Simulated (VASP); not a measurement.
# Cu5C2 in VASP: notebook, part 2 of 2

VASP 6.6.1.

## (3) Single point, vdW-DF2

INCAR

```
AGGAC = 0.0
ALGO = Normal
EDIFF = 1E-6
ENCUT = 520
GGA = ML
ISIF = 2
ISMEAR = -1
LASPH = True
LCHARG = False
LREAL = False
LUSE_VDW = True
LWAVE = False
NELM = 100
PREC = Accurate
SIGMA = 0.05
ZAB_VDW = -1.8867
```

KPOINTS

```
k-points
0
Gamma
  12 12 1
```

POSCAR

```
Cu5C2
1.0
    2.5560000000      0.0000000000      0.0000000000
   -1.2780000000      2.2135609321      0.0000000000
    0.0000000000      0.0000000000     29.3480000000
Cu C
5 2
Direct
    0.0000000000      0.0000000000      0.2214801690
    0.3333333333      0.6666666667      0.2925923402
    0.6666666667      0.3333333333      0.3637045114
    0.0000000000      0.0000000000      0.4348166826
    0.3333333333      0.6666666667      0.5059288538
    0.3333333333      0.6666666667      0.7785198310
    0.6666666667      0.3333333333      0.7785198310
```

Potentials or basis: VASP PAW PBE potentials, release 64 (Cu, C).

Command:

```bash
> cat potpaw_PBE.64/Cu/POTCAR potpaw_PBE.64/C/POTCAR > POTCAR
> mpirun -np 1 vasp_std > vasp.out
```

OUTCAR:

```text
EDIFF = 1E-6
   ENCUT = 520
   GGA = ML
   ISIF = 2
   ISMEAR = -1
   LASPH = True
   LREAL = False
   NELM = 100
   PREC = Accurate

 ion  position               nearest neighbor table
   1  0.000  0.000  0.221-   2 2.56   2 2.56   2 2.56
   2  0.333  0.667  0.293-   1 2.56   3 2.56   3 2.56   1 2.56   1 2.56   3 2.56
   3  0.667  0.333  0.364-   2 2.56   4 2.56   2 2.56   4 2.56   4 2.56   2 2.56
   4  0.000  0.000  0.435-   3 2.56   5 2.56   3 2.56   5 2.56   3 2.56   5 2.56
   5  0.333  0.667  0.506-   4 2.56   4 2.56   4 2.56
   6  0.333  0.667  0.779-   7 1.48   7 1.48   7 1.48
   7  0.667  0.333  0.779-   6 1.48   6 1.48   6 1.48

  LATTYP: Found a hexagonal cell.
 ALAT       =     2.5560000000
 C/A-ratio  =    11.4820031299

  Lattice vectors:

 A1 = (   2.5560000000,   0.0000000000,   0.0000000000)
 A2 = (  -1.2780000000,   2.2135609321,   0.0000000000)
 A3 = (   0.0000000000,   0.0000000000,  29.3480000000)

Analysis of symmetry for initial positions (statically):
=====================================================================
 Subroutine PRICEL returns:
 Original cell was already a primitive cell.

 Routine SETGRP: Setting up the symmetry group for a
 hexagonal supercell.

 Subroutine GETGRP returns: Found  6 space group operations
 (whereof  6 operations were pure point group operations)
 out of a pool of 24 trial point group operations.

The static configuration has the point symmetry C_3v.

Analysis of symmetry for dynamics (positions and initial velocities):
=====================================================================
 Subroutine PRICEL returns:
 Original cell was already a primitive cell.

 Routine SETGRP: Setting up the symmetry group for a
 hexagonal supercell.

 Subroutine GETGRP returns: Found  6 space group operations
 (whereof  6 operations were pure point group operations)
 out of a pool of 24 trial point group operations.

The dynamic configuration has the point symmetry C_3v.

 Subroutine INISYM returns: Found  6 space group operations
[... 127 lines left out ...]
   LHFCALC =     F    Hartree Fock is set to
   AEXX    =    0.0000 exact exchange contribution
   IVDW_NL    =     1    kernel type
   BPARAM     = 6.3000
   IVDW    =     0    specifies the selected vdW correction
   LEPSILON=     F    determine dielectric tensor
   LRPA    =     F    only Hartree local field effects (RPA)
 non-spin polarized calculation
  energy-cutoff  :      520.00
  volume of cell :      166.05
 maximum number of plane-waves:      4496
 NGX is ok and might be reduce to    20
   NGX =  9   NGY =  9   NGZ =109

 number of electron      63.0000011 magnetization

 Free energy of the ion-electron system (eV)
  ---------------------------------------------------
  ext. energy  EPLUGINS =         0.00000000
  ---------------------------------------------------
  free energy    TOTEN  =       -15.99744022 eV

  energy without entropy =      -15.97726694  energy(sigma->0) =      -15.98735358

 E-fermi :   0.5900     XC(G=0):  -7.0419

 val. band max:        0.5884752054   @ k =   0.0833   0.0833   0.0000
 cond. band min:       0.5945872939   @ k =   0.2500   0.0833   0.0000
 fundamental gap:      0.0061120885
 Fermi energy:         0.5900114306

 k-point     1 :       0.0000    0.0000    0.0000
  band No.  band energies     occupation
      1     -17.9147      2.00000
      2      -8.2857      2.00000
      3      -7.4303      2.00000
      4      -6.2558      2.00000
      5      -6.1042      2.00000
      6      -4.9221      2.00000
[... 749 lines left out ...]
     36       5.0496      0.00000
     37       6.0265      0.00000

------------------------ aborting loop because EDIFF is reached ----------------------------------------

  FORCE on cell =-STRESS in cart. coord.  units (eV):
  Direction    XX          YY          ZZ          XY          YZ          ZX
  --------------------------------------------------------------------------------------
  -------------------------------------------------------------------------------------
  Total        0.1650988      0.1650988      3.7611555      0.0000000      0.0000000      0.0000000
  in kB        1.5930288      1.5930288     36.2911755      0.0000000      0.0000000      0.0000000
  external PRESSURE =      13.1590777 kB  Pullay stress =       0.0000000 kB

 VOLUME and BASIS-vectors are now :
 -----------------------------------------------------------------------------
  energy-cutoff  :      520.00
  volume of cell :      166.05
      direct lattice vectors                 reciprocal lattice vectors
     2.556000000  0.000000000  0.000000000     0.391236307  0.225880387  0.000000000
    -1.278000000  2.213560932  0.000000000     0.000000000  0.451760774  0.000000000
     0.000000000  0.000000000 29.348000000     0.000000000  0.000000000  0.034073872

 POSITION                                       TOTAL-FORCE (eV/Angst)
 -----------------------------------------------------------------------------------
      0.00000      0.00000      6.50000        -0.000000      0.000000     -0.482620
     -0.00000      1.47571      8.58700        -0.000000      0.000000      0.044653
      1.27800      0.73785     10.67400         0.000000     -0.000000      0.000355
      0.00000      0.00000     12.76100        -0.000000      0.000000     -0.042823
     -0.00000      1.47571     14.84800         0.000000     -0.000000      0.484104
     -0.00000      1.47571     22.84800        -0.000000      0.000000     -0.001825
      1.27800      0.73785     22.84800        -0.000000      0.000000     -0.001844
 -----------------------------------------------------------------------------------
    total drift:                                0.000002     -0.000001      0.004170

  FREE ENERGIE OF THE ION-ELECTRON SYSTEM (eV)
  ---------------------------------------------------
  free  energy   TOTEN  =       -15.9974402223 eV

  energy  without entropy=      -15.9772669396  energy(sigma->0) =      -15.98735358

Total vdW correction in eV:     11.3771337
```

OSZICAR:

```text
N       E                     dE             d eps       ncg     rms          rms(c)
DAV:   1     0.599749403463E+03    0.59975E+03   -0.27595E+04  1406   0.214E+03
DAV:   2     0.687540716979E+02   -0.53100E+03   -0.51370E+03  1416   0.440E+02
DAV:   3    -0.103398298390E+02   -0.79094E+02   -0.71261E+02  2011   0.208E+02
DAV:   4    -0.208008158645E+02   -0.10461E+02   -0.93470E+01  1984   0.622E+01
[... 26 lines left out ...]
DAV:  31    -0.159974554965E+02    0.76517E-05   -0.21665E-06  1071   0.239E-02    0.477E-03
DAV:  32    -0.159974482090E+02    0.72875E-05   -0.73580E-07  1004   0.168E-02    0.167E-03
DAV:  33    -0.159974435295E+02    0.46795E-05   -0.61318E-07   960   0.124E-02    0.159E-03
DAV:  34    -0.159974409145E+02    0.26149E-05   -0.50217E-07   868   0.537E-03    0.392E-04
DAV:  35    -0.159974402223E+02    0.69220E-06   -0.62263E-07   919   0.562E-03
   1 F= -.15997440E+02 E0= -.15987354E+02  d E =-.201733E-01
```

It took 8.7 min on 1 thread of Intel Xeon Platinum 8488C (Sapphire Rapids), shared host; peak memory 0.76 GiB.

What came out:

```yaml
Free_energy: -15.9974 eV
Largest_force: 0.484 eV/Å
Band_gap_on_the_k_mesh: none (metal or under the smearing width)
```

Forces on the atoms (eV/Å):
```
Cu   0.000  0.000 -0.483
Cu   0.000  0.000  0.045
Cu   0.000  0.000  0.000
Cu   0.000  0.000 -0.043
Cu   0.000  0.000  0.484
C    0.000  0.000 -0.002
C    0.000  0.000 -0.002
```

Caveat: the PAW data sets were made with another functional, which shifts forces and pressure a little.

## (4) Single point, optB88-vdW

Edit INCAR of step 3 so:

```diff
@@ -4,3 +4,3 @@
 ENCUT = 520
-GGA = ML
+GGA = BO
 ISIF = 2
@@ -13,4 +13,5 @@
 NELM = 100
+PARAM1 = 0.1833333333
+PARAM2 = 0.22
 PREC = Accurate
 SIGMA = 0.05
-ZAB_VDW = -1.8867
```

KPOINTS is that of step 3.

POSCAR is that of step 3.

Command:

```bash
> cat potpaw_PBE.64/Cu/POTCAR potpaw_PBE.64/C/POTCAR > POTCAR
> mpirun -np 1 vasp_std > vasp.out
```

It took 12 min on 1 thread of Intel Xeon Platinum 8488C (Sapphire Rapids), shared host; peak memory 0.76 GiB.

It converged, with:

```
Free energy            : -18.3859 eV
Largest force          : 0.029 eV/Å
Band gap on the k mesh : none (metal or under the smearing width)
```

Forces on the atoms (eV/Å):
```
Cu   0.000  0.000 -0.019
Cu   0.000  0.000  0.029
Cu   0.000  0.000  0.002
Cu   0.000  0.000 -0.023
Cu   0.000  0.000  0.016
C    0.000  0.000 -0.003
C    0.000  0.000 -0.003
```

Levels at points of the mesh, in eV from the Fermi level:
```
           k point  band 30  band 31  band 32  band 33  band 34  band 35
(0.00, 0.00, 0.00)    -1.72    -1.72    -1.63    -1.63    -0.98    -0.22
(0.50, 0.00, 0.00)    -0.23     0.59     1.15     1.51     1.63     1.67
```

Caveat: the PAW data sets were made with another functional, which shifts forces and pressure a little.

## (5) Overview

| level | gap on the mesh (eV) | largest force (eV/Å) |
| --- | --- | --- |
| vdW-DF | none | 0.29 |
| vdW-DF2 | none | 0.48 |
| optB88-vdW | none | 0.03 |

Alike in all rows: task single point; potentials or basis VASP PAW PBE potentials, release 64 (Cu, C); no spin polarisation; cell as given; k mesh 12 × 12 × 1; cutoff (eV) 520; smearing fermi-dirac 0.05 eV.

Every run on the cell as given and a fine mesh finds a metal.

Caveats: the PAW data sets were made with another functional, which shifts forces and pressure a little.

Total energies depend on the potentials used, so only differences within one code and one set of settings carry meaning.
